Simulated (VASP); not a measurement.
The input files of a VASP run:

**POSCAR**
```
FeS
1
    3.4450000000     0.0000000000     0.0000000000
   -1.7225000000     2.9834580000     0.0000000000
    0.0000000000     0.0000000000     5.7630000000
Fe S
2 2
Direct
 -0.0143340000  -0.0128730000  -0.0055300000
 -0.0043430000   0.0110980000   0.4947410000
  0.3495100000   0.6686970000   0.2437070000
  0.6691670000   0.3330780000   0.7670820000
```

File KPOINTS:
```
Automatic mesh
0
Gamma
6 6 3
0 0 0
```

### INCAR
```
SYSTEM  =  FeS
PREC  =  Accurate; ENCUT  =  300; LREAL  =  .FALSE.
LASPH  =  .TRUE.
EDIFF  =  1E-6; NELM  =  100; ALGO  =  Normal
LMAXMIX  =  4
ISMEAR  =  0; SIGMA  =  0.136
GGA  =  PE
MAGMOM  =  2*4.0 2*0.0
ISPIN  =  2
ISIF  =  2
LWAVE  =  .FALSE.; LCHARG  =  .FALSE.; LORBIT  =  11
```

POTCAR, in this order: Fe S (PBE.64 set). Program: vasp_std.

Problem. Write an equivalent input for the unnamed code.

Solution. One equivalent input (not run):
Unnamed-code input:
```yaml
crystal:
  lattice:
    - [3.4450000, 0.0000000, 0.0000000]
    - [-1.7225000, 2.9834580, 0.0000000]
    - [0.0000000, 0.0000000, 5.7630000]
  atoms:
    - { symbol: Fe, position: [-0.0143340, -0.0128730, -0.0055300], spin: 4 }
    - { symbol: Fe, position: [-0.0043430, 0.0110980, 0.4947410], spin: 4 }
    - { symbol: S, position: [0.3495100, 0.6686970, 0.2437070] }
    - { symbol: S, position: [0.6691670, 0.3330780, 0.7670820] }
kpoints:
  mp_grid: { grid: [6, 6, 3] }
hamiltonian:
  xc: pbe
  pseudopotentials: { kind: paw }
magnetization: { spin_polarized: true }
scf:
  occupations: { method: gaussian, width: 0.136 }
  max_iter: 100
output: { forces: true, stress: true, eigenvalues: true }
```
Limits of the translation: each code has its own PAW files, so the cut-off isn't converted (ENCUT is set for VASP's; basis.ecutwfc is left out, and the unnamed code then takes the one that its files recommend); the unnamed code stops its SCF on the density residual and VASP on the energy change (EDIFF).

The structure comes from a measured FeS entry (P6_3/mmc) of the Crystallography Open Database, whose conditions weren't checked. The cell was not relaxed at this level, atoms are displaced from their ideal sites. The k-mesh is coarse (spacing up to 0.36 per Å, 2π included), so the numbers may not be converged in it.
